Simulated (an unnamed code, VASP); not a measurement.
# Cross-check of BaZnPF between VASP and the unnamed code

One calculation is typed for both programs; each brings its own data sets and cutoff. How far apart do they land?

Method: plane waves, with VASP 6.6.1 beside it; electric field gradients at LDA, electric field gradients at PBE and electric field gradients at PBEsol, in the unnamed code.

**1. Set-up**

It takes space group P4/nmm (No. 129, tetragonal). The conventional cell has a = 4.156 Å, b = 4.156 Å, c = 9.457 Å, α = 90.00°, β = 90.00°, γ = 90.00°. Nearest to Ba lie 4 F at 2.62 Å and 4 P at 3.41 Å. Nearest to Zn lie 4 P at 2.51 Å. Nearest to P lie 4 Zn at 2.51 Å and 4 Ba at 3.41 Å. Nearest to F lie 4 Ba at 2.62 Å. Farther neighbours and most contacts between anions are not listed.

**2. The unnamed code: electric field gradients, LDA**

The unnamed code runs on its default PAW (the set named soft_2) files.

Field gradients test the density near the nuclei, where the PAW reconstruction matters most.

input.yaml reads:

```yaml
crystal:
  lattice:
    - [4.15634, 0.0, 0.0]
    - [0.0, 4.15634, 0.0]
    - [0.0, 0.0, 9.45743]
  atoms:
    - { symbol: Ba, position: [0.5, 0.0, 0.33177] }
    - { symbol: Ba, position: [0.0, 0.5, 0.66823] }
    - { symbol: Zn, position: [0.5, 0.5, 0.0] }
    - { symbol: Zn, position: [0.0, 0.0, 0.0] }
    - { symbol: P, position: [0.0, 0.5, 0.1491] }
    - { symbol: P, position: [0.5, 0.0, 0.8509] }
    - { symbol: F, position: [0.5, 0.5, 0.5] }
    - { symbol: F, position: [0.0, 0.0, 0.5] }
hamiltonian:
  xc: lda
  pseudopotentials: { kind: paw }
kpoints:
  mp_grid: { grid: [8, 8, 4] }
scf:
  occupations: { method: fermi_dirac, width: 0.05 }
  n_extra_bands: 6
output:
  forces: true
  stress: true
  eigenvalues: true
  efg: {}
```

The run is started by

```sh
$ dft run input.yaml --threads 4 --pin off --max-ram 9216MiB --backend cpu --events-out ev --progress --plain --runs-dir out
```

Numbers of over 12 decimals in the logs are rounded to 6 here.

What it wrote:

```text
scf.n_extra_bands = 6 over 34 filled bands (N_el = 68.0): the run solves 40 bands
Ba: output.efg is read without spin–orbit coupling, which moves field gradients at and beside such atoms by some per cent and up to a factor of two; PAW files take it under magnetization.noncollinear and magnetization.spin_orbit
Engine: dft, aarch64-unknown-linux-gnu
Pseudopotentials: kind: paw
Pseudopotential: Ba, paw, valence charge 10, recommended cutoff 420 eV (normal), Ba.paw
Pseudopotential: Zn, paw, valence charge 12, recommended cutoff 420 eV (normal), Zn.paw
Pseudopotential: P, paw, valence charge 5, recommended cutoff 420 eV (normal), P.paw
Pseudopotential: F, paw, valence charge 7, recommended cutoff 420 eV (normal), F.paw
Functional definition: SPW92
  exchange = slater_x
  correlation = pw_c
Crystal: 8 atoms, lattice volume = 163.379 Å³
Basis set: ecut = 420 eV, 3159 PW (Γ)
Bands: 40, of which v1, the nominal top of the filled ones, is band 34 counted from 1 (33 counted from 0)
Symmetry: 16 space group operations
Space group: P4/nmm (ITA 129), of the structure as read, at distance tolerance 5.5e-5 Å
k-points: 45 of 256
Non-local potential: Ba, projectors of the file, l = 0: 3, l = 1: 2, l = 2: 2, l = 3: 2
Non-local potential: Zn, projectors of the file, l = 0: 2, l = 1: 2, l = 2: 3, l = 3: 1
Non-local potential: P, projectors of the file, l = 0: 2, l = 1: 2, l = 2: 2
Non-local potential: F, projectors of the file, l = 0: 2, l = 1: 2, l = 2: 1
PAW form: soft (Blöchl's): semilocal exchange-correlation on the pseudo side does not see the compensation charge
PAW frozen core: Ba, regenerated for the run's functional, and the local potential with it (the file was generated under x = pbe(κ = 0.804, μ = 0.219515), c = pbe(β = 0.066725))
PAW frozen core: Zn, regenerated for the run's functional, and the local potential with it (the file was generated under x = pbe(κ = 0.804, μ = 0.219515), c = pbe(β = 0.066725))
PAW frozen core: P, regenerated for the run's functional, and the local potential with it (the file was generated under x = pbe(κ = 0.804, μ = 0.219515), c = pbe(β = 0.066725))
PAW frozen core: F, regenerated for the run's functional, and the local potential with it (the file was generated under x = pbe(κ = 0.804, μ = 0.219515), c = pbe(β = 0.066725))
PAW one-centre angular grid: Ba, 194 points (default); XC on 64 Gauss nodes
PAW one-centre angular grid: Zn, 590 points (default); XC on 64 Gauss nodes
PAW one-centre angular grid: P, 110 points (default); XC on 64 Gauss nodes
PAW one-centre angular grid: F, 110 points (default); XC on 64 Gauss nodes
Initial density: superposition of atomic densities (neutral atoms: chi_scale 0, normalization atom), corrected by the library's trained network
Initial wavefunctions: pseudopotential atomic-orbital guess
Functional: x = slater, c = lda
SCF iter   1: F=—  HF=-21100.994271 eV  |F-HF|=—  |Δ(HF+E_count)|=         —  Δρ=1.07e-2  dr2=1.57e-1  ethr=1.77e-3  ⟨swp⟩=10.6  Hψ=9816  notcnv=0
preconditioner: auto → Resta (q_TF=auto, 2.357 Å⁻¹)  ε∞=5.4  [insulator: Δε(μ)=0.172 eV  Ē_g=11.097 eV  σ=0.050 eV  W_gap=0.60  n_scr=38 (ndim 8)  ℏωp=23.2 eV  f_vac=0.011  D(μ)=0.19/eV (n_scr^D=0)  ε∞_Penn≈5.4]
SCF iter   2: F=—  HF=-21100.953513 eV  |F-HF|=—  |Δ(HF+E_count)|=   4.08e-2  Δρ=3.70e-3  dr2=1.68e-2  ethr=2.31e-4  ⟨swp⟩=2.4  Hψ=3827  notcnv=0  defer=69
SCF iter   3: F=—  HF=-21100.950106 eV  |F-HF|=—  |Δ(HF+E_count)|=   3.41e-3  Δρ=1.69e-3  dr2=4.48e-3  ethr=2.47e-5  ⟨swp⟩=2.0  Hψ=2293  notcnv=0  defer=69
SCF iter   4: F=—  HF=-21100.949197 eV  |F-HF|=—  |Δ(HF+E_count)|=   9.09e-4  Δρ=3.31e-4  dr2=1.87e-4  ethr=6.59e-6  ⟨swp⟩=2.4  Hψ=2628  notcnv=0  defer=69
SCF iter   5: F=—  HF=-21100.949232 eV  |F-HF|=—  |Δ(HF+E_count)|=   3.52e-5  Δρ=3.15e-4  dr2=1.18e-4  ethr=2.75e-7  ⟨swp⟩=2.0  Hψ=2796  notcnv=0  defer=69
SCF iter   6: F=—  HF=-21100.949176 eV  |F-HF|=—  |Δ(HF+E_count)|=   5.56e-5  Δρ=6.32e-5  dr2=6.91e-6  ethr=1.73e-7  ⟨swp⟩=2.0  Hψ=2728  notcnv=0  defer=69
SCF iter   7: F=—  HF=-21100.949172 eV  |F-HF|=—  |Δ(HF+E_count)|=   4.18e-6  Δρ=1.39e-5  dr2=4.73e-7  ethr=1.02e-8  ⟨swp⟩=2.0  Hψ=2894  notcnv=0  defer=68
SCF iter   8: F=-21100.949172 eV  HF=-21100.949172 eV  |F-HF|=2.12e-8  |Δ(HF+E_count)|=   9.21e-8  Δρ=4.12e-6  dr2=4.38e-8  ethr=1.47e-10  ⟨swp⟩=11.5  Hψ=9045  notcnv=0
SCF 1 converged in 8 iterations: F = -21100.949172 eV  dr2 = 4.38e-8
  greatest PAW one-centre occupation: 0.984 electrons in one spin orbital (limit 2), on the Zn atom at site 3 (counted from 0), in its partial waves of l = 2
SCF converged after 8 iterations
Free energy (F): -21100.949172 eV
Harris-Foulkes:  -21100.949172 eV  (|F-HF|=2.12e-8)
Internal energy: -21100.948173 eV  (E = F + TS)
E sigma→0 (E₀):  -21100.948673 eV
Entropy (-TS):   -0.000999 eV (-0.125 meV/atom)
Fermi energy:    8.381350 eV
--- Per-component energies (eV) ---
  E_band       = -61.520145
  E_kinetic    = 1151.908902
  E_local      = -5958.666326  (includes V_loc(G=0)·N_el)
  E_nonlocal   = 1572.706161
  E_hartree    = 2449.433275
  E_xc         = -885.515049
  E_vxc        = -705.492236  (∫ρ·V_xc dr)
  E_paw        = -15080.902131  (= ΣΔE_a)
  E_vpaw       = -1020.844697  (= ΣTr[D̂ρ^β])
  E_aug_tail   = 0.003271  (compensation charges beyond the density's cutoff)
  E_ewald      = -4354.056797
  E_core_change = 4.140520  (= ΣΔE_core)
  E_smearing   = -0.000999  (= −TS)
  E_closure    = -0.000000  (closes the sum)
  Σ components = -21100.949172   (vs F -21100.949172, Δ=0.00e0)
--- Forces (eV/Å), atoms counted from 1 ---
  atom   1  Ba    -0.00000000     0.00000000     0.21364405
  atom   2  Ba    -0.00000000     0.00000000    -0.21364405
  atom   3  Zn     0.00000000     0.00000000    -0.00000000
  atom   4  Zn     0.00000000     0.00000000    -0.00000000
  atom   5  P      0.00000000     0.00000000    -0.24841269
  atom   6  P      0.00000000     0.00000000     0.24841269
  atom   7  F      0.00000000     0.00000000     0.00000000
  atom   8  F      0.00000000     0.00000000    -0.00000000
  max |Σ_I F_I| component: 1.39e-17 eV/Å
--- Stress (GPa, compression-positive) ---
       -4.936598       0.000000       0.000000
        0.000000      -4.936598       0.000000
        0.000000       0.000000      -4.552314
  P = ⅓ Tr σ = -4.8085 GPa (-48.085 kbar)
--- PAW observables at the nuclei: V_zz in 10²¹ V/m², potentials from the cell's mean, atoms counted from 1 ---
  atom   1  Ba V_zz =    -0.674531   η = 0.0000   by run symmetry: allowed
            electrostatic potential = -9623.819014 V   contact ρ = none
  atom   2  Ba V_zz =    -0.674531   η = 0.0000   by run symmetry: allowed
            electrostatic potential = -9623.819014 V   contact ρ = none
  atom   3  Zn V_zz =    -0.173188   η = 0.0000   by run symmetry: allowed
            electrostatic potential = -3943.845961 V   contact ρ = none
  atom   4  Zn V_zz =    -0.173188   η = 0.0000   by run symmetry: allowed
            electrostatic potential = -3943.845961 V   contact ρ = none
  atom   5  P  V_zz =    -1.442538   η = 0.0000   by run symmetry: allowed
            electrostatic potential = -1497.106010 V   contact ρ = none
  atom   6  P  V_zz =    -1.442538   η = 0.0000   by run symmetry: allowed
            electrostatic potential = -1497.106010 V   contact ρ = none
  atom   7  F  V_zz =    +1.149569   η = 0.0000   by run symmetry: allowed
            electrostatic potential = -740.136365 V   contact ρ = none
  atom   8  F  V_zz =    +1.149569   η = 0.0000   by run symmetry: allowed
            electrostatic potential = -740.136365 V   contact ρ = none
--- Band table (eV; the first three rows and the last of 45) ---
  k-point 0: bands = [... 30 lower, 5.9942, 7.6265, 8.1957, 8.1957, 8.4677, 9.7205, 10.3859, 10.3895, ... 2 higher]
  k-point 1: bands = [... 30 lower, 5.9932, 7.4826, 8.1926, 8.1926, 8.5170, 9.7755, 10.1253, 10.6923, ... 2 higher]
  k-point 2: bands = [... 30 lower, 5.9922, 7.3431, 8.1896, 8.1896, 8.5741, 9.8628, 9.9159, 11.0152, ... 2 higher]
  k-point 44: bands = [... 30 lower, 5.7852, 5.7852, 5.7899, 5.7899, 10.7884, 10.7884, 11.3777, 11.3777, ... 2 higher]
```

The job ended after 12 s (4 threads of Arm Neoverse N1, shared host; peak memory 0.65 GiB).

Reading the cycles: dr2 is the Hartree energy of the density residual (eV), the measure of convergence; HF is the Harris–Foulkes estimate of the energy, which meets the free energy F at convergence.

The run ends at a pressure of -4.81 GPa, with forces up to 0.25 eV/Å.

(Continued in part 2 of 3.)

[Lines on the potential files, build, host, timing and source positions are cut from VASP's logs without a mark.]

[Logs are printed without paths, hosts, clocks, repeated set-up lines and the standing remarks that a program may print on its own settings, such as how far it seeks lower states.]

[Hosts, paths, dates, database ids (printed as entryN), source tags and the programs' standing remarks are cut or masked in the printed files.]
